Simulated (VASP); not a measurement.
Method: r2SCAN meta-GGA, VASP's PBE PAW potentials (set 64) (plane waves; VASP 6.6.1).

Input for VASP

File KPOINTS:
```
Automatic mesh
0
Gamma
8 8 2
0 0 0
```

### INCAR
```
! general
SYSTEM  = SnS2
PREC    = Accurate
ENCUT   = 400
LREAL   = F
LASPH   = T   ! aspherical one-centre terms

! electronic loop
EDIFF   = 1E-7   ! SCF stop (eV)
NELM    = 100   ! most electronic steps
ALGO    = Normal   ! blocked Davidson
LMAXMIX = 4
LMIXTAU = T

! smearing
ISMEAR  = -5

! functional
METAGGA = R2SCAN

! ions
ISIF    = 2   ! forces and stress, cell fixed

! output
LWAVE   = F
LCHARG  = F
LORBIT  = 11   ! lm-projected
NEDOS   = 601   ! DOS grid

! other
LEFG    = T
```

### POSCAR
```
SnS2
1.0
  3.6753773486   0.0000000000   0.0000000000
 -1.8376886744   3.1829696721   0.0000000000
  0.0000000000   0.0000000000  12.3317078702
Sn S
2 4
Direct
  0.3333330000   0.6666670000   0.6250085527
  0.6666670000   0.3333330000   0.1250085527
  0.6666670000   0.3333330000   0.7434441892
  0.3333330000   0.6666670000   0.2434441892
  0.0000000000   0.0000000000   0.0065472581
  0.0000000000   0.0000000000   0.5065472581
```

### KPOINTS_OPT
```
k-points along high-symmetry lines
6
Line-mode
Reciprocal
  0.000000   0.000000   0.000000 ! GAMMA
  0.500000   0.000000   0.000000 ! M

  0.500000   0.000000   0.000000 ! M
  0.333333   0.333333   0.000000 ! K

  0.333333   0.333333   0.000000 ! K
  0.000000   0.000000   0.000000 ! GAMMA

  0.000000   0.000000   0.000000 ! GAMMA
  0.000000   0.000000   0.500000 ! A

  0.000000   0.000000   0.500000 ! A
  0.500000   0.000000   0.500000 ! L

  0.500000   0.000000   0.500000 ! L
  0.333333   0.333333   0.500000 ! H

  0.333333   0.333333   0.500000 ! H
  0.000000   0.000000   0.500000 ! A

  0.500000   0.000000   0.500000 ! L
  0.500000   0.000000   0.000000 ! M

  0.333333   0.333333   0.500000 ! H
  0.333333   0.333333   0.000000 ! K
```

POTCAR, in this order: Sn_d S (PBE.64 set). Program: vasp_std.

The run wrote:

### OSZICAR
```
       N       E                     dE             d eps       ncg     rms          rms(c)
DAV:   1     0.419558683411E+03    0.41956E+03   -0.21760E+04  1261   0.175E+03
DAV:   2    -0.236425800201E+02   -0.44320E+03   -0.43322E+03  1339   0.476E+02
DAV:   3    -0.910718583521E+02   -0.67429E+02   -0.66463E+02  1480   0.172E+02
DAV:   4    -0.944395477146E+02   -0.33677E+01   -0.33447E+01  1521   0.422E+01
DAV:   5    -0.945614263022E+02   -0.12188E+00   -0.12183E+00  1791   0.778E+00    0.128E+01
DAV:   6    -0.904707747037E+02    0.40907E+01   -0.36236E+00  1754   0.232E+01    0.103E+01
DAV:   7    -0.832147865114E+02    0.72560E+01   -0.16966E+00  1419   0.766E+00    0.120E+00
DAV:   8    -0.862064019706E+02   -0.29916E+01   -0.18870E+00  1289   0.895E+00    0.218E+00
DAV:   9    -0.846171700207E+02    0.15892E+01   -0.27045E-01  1401   0.368E+00    0.122E+00
DAV:  10    -0.841829015732E+02    0.43427E+00   -0.34217E-01  1373   0.366E+00    0.340E-01
DAV:  11    -0.840584881306E+02    0.12441E+00   -0.71865E-02  1254   0.197E+00    0.358E-01
DAV:  12    -0.843369222362E+02   -0.27843E+00   -0.69618E-02  1254   0.168E+00    0.262E-01
DAV:  13    -0.844502377816E+02   -0.11332E+00   -0.49117E-02  1450   0.160E+00    0.214E-01
DAV:  14    -0.844589535470E+02   -0.87158E-02   -0.15171E-02  1466   0.857E-01    0.122E-01
DAV:  15    -0.844514816192E+02    0.74719E-02   -0.14394E-02  1429   0.807E-01    0.990E-02
DAV:  16    -0.844559706582E+02   -0.44890E-02   -0.81697E-03  1324   0.688E-01    0.140E-01
DAV:  17    -0.844609516995E+02   -0.49810E-02   -0.66180E-03  1352   0.659E-01    0.134E-01
DAV:  18    -0.844610882832E+02   -0.13658E-03   -0.23999E-04  1605   0.101E-01    0.149E-01
DAV:  19    -0.844610081485E+02    0.80135E-04   -0.25534E-05  1481   0.319E-02    0.141E-01
DAV:  20    -0.844611415735E+02   -0.13342E-03   -0.11788E-04  1404   0.724E-02    0.221E-01
DAV:  21    -0.844610580113E+02    0.83562E-04   -0.41437E-04  1422   0.107E-01    0.652E-02
DAV:  22    -0.844611025495E+02   -0.44538E-04   -0.12493E-04  1542   0.561E-02    0.122E-01
DAV:  23    -0.844609179489E+02    0.18460E-03   -0.84306E-05  1483   0.545E-02    0.835E-02
DAV:  24    -0.844609769709E+02   -0.59022E-04   -0.18882E-05  1506   0.230E-02    0.504E-02
DAV:  25    -0.844610405173E+02   -0.63546E-04   -0.51819E-06  1480   0.147E-02    0.356E-02
DAV:  26    -0.844610236766E+02    0.16841E-04   -0.94814E-06  1380   0.208E-02    0.221E-02
DAV:  27    -0.844610433141E+02   -0.19638E-04   -0.23181E-06  1465   0.956E-03    0.127E-02
DAV:  28    -0.844610397533E+02    0.35608E-05   -0.77861E-07  1311   0.737E-03    0.728E-03
DAV:  29    -0.844610460744E+02   -0.63212E-05   -0.39174E-07  1304   0.486E-03    0.363E-03
DAV:  30    -0.844610492990E+02   -0.32245E-05   -0.37160E-07  1201   0.444E-03    0.130E-03
DAV:  31    -0.844610561539E+02   -0.68550E-05   -0.23571E-07  1076   0.309E-03    0.578E-04
DAV:  32    -0.844610562638E+02   -0.10991E-06   -0.26741E-08   809   0.141E-03    0.325E-04
DAV:  33    -0.844610574272E+02   -0.11634E-05   -0.18676E-08   767   0.960E-04    0.263E-04
DAV:  34    -0.844610580544E+02   -0.62721E-06   -0.58410E-09   767   0.661E-04    0.717E-05
DAV:  35    -0.844610577702E+02    0.28423E-06   -0.15978E-09   767   0.306E-04    0.108E-04
DAV:  36    -0.844610579874E+02   -0.21725E-06   -0.44324E-10   753   0.187E-04    0.758E-05
DAV:  37    -0.844610577192E+02    0.26822E-06   -0.35450E-10   732   0.138E-04    0.119E-04
DAV:  38    -0.844610577912E+02   -0.71957E-07   -0.25999E-10   704   0.101E-04
   1 F= -.84461058E+02 E0= -.84461058E+02  d E =0.000000E+00
       N       E                     dE             ncg
       N       E                     dE             ncg
       N       E                     dE             ncg
```

OUTCAR:
```
------------------------ aborting loop because EDIFF is reached ----------------------------------------
  FORCE on cell =-STRESS in cart. coord.  units (eV):
  Direction    XX          YY          ZZ          XY          YZ          ZX
  --------------------------------------------------------------------------------------
  Total       -0.0389845     -0.0389845      0.1310002      0.0000000      0.0000000      0.0000000
  in kB       -0.4329568     -0.4329567      1.4548721      0.0000000      0.0000000      0.0000000
  external PRESSURE =       0.1963195 kB  Pullay stress =       0.0000000 kB
  volume of cell :      144.26
      direct lattice vectors                 reciprocal lattice vectors
     3.675377349  0.000000000  0.000000000     0.272080906  0.157086008  0.000000000
    -1.837688674  3.182969672  0.000000000     0.000000000  0.314172016  0.000000000
     0.000000000  0.000000000 12.331707870     0.000000000  0.000000000  0.081091769
 POSITION                                       TOTAL-FORCE (eV/Angst)
 -----------------------------------------------------------------------------------
     -0.00000      2.12198      7.70742         0.000000      0.000000      0.000234
      1.83769      1.06099      1.54157         0.000000     -0.000000      0.000234
      1.83769      1.06099      9.16794        -0.000000     -0.000000     -0.009481
     -0.00000      2.12198      3.00208         0.000000      0.000000     -0.009481
      0.00000      0.00000      0.08074        -0.000000     -0.000000      0.009247
      0.00000      0.00000      6.24659        -0.000000      0.000000      0.009247
 -----------------------------------------------------------------------------------
    total drift:                                0.000289     -0.000166     -0.000265
  FREE ENERGIE OF THE ION-ELECTRON SYSTEM (eV)
  ---------------------------------------------------
  free  energy   TOTEN  =       -84.4610577912 eV

  energy  without entropy=      -84.4610577912  energy(sigma->0) =      -84.46105779

 total charge

# of ion       s       p       d       tot
------------------------------------------
    1        0.978   1.066  10.151  12.194
    2        0.978   1.066  10.151  12.194
    3        1.351   2.363   0.000   3.715
    4        1.351   2.363   0.000   3.715
    5        1.351   2.363   0.000   3.715
    6        1.351   2.363   0.000   3.715
--------------------------------------------------
tot          7.360  11.585  20.301  39.246

 Electric field gradients after diagonalization (V/A^2)
 (convention: |V_zz| > |V_xx| > |V_yy|)
----------------------------------------------------------------------
 ion       V_xx      V_yy      V_zz     asymmetry (V_yy - V_xx)/ V_zz
----------------------------------------------------------------------
   1      -6.736    -6.731    13.468       0.000
   2      -6.736    -6.731    13.468       0.000
   3      25.450    25.448   -50.898       0.000
   4      25.450    25.448   -50.898       0.000
   5      25.625    25.623   -51.248       0.000
   6      25.625    25.623   -51.248       0.000
```
(Selected blocks of OUTCAR.)

The structure comes from a computed database's SnS2 entry (P6_3mc); how it stands against other phases isn't given here. It was relaxed first.
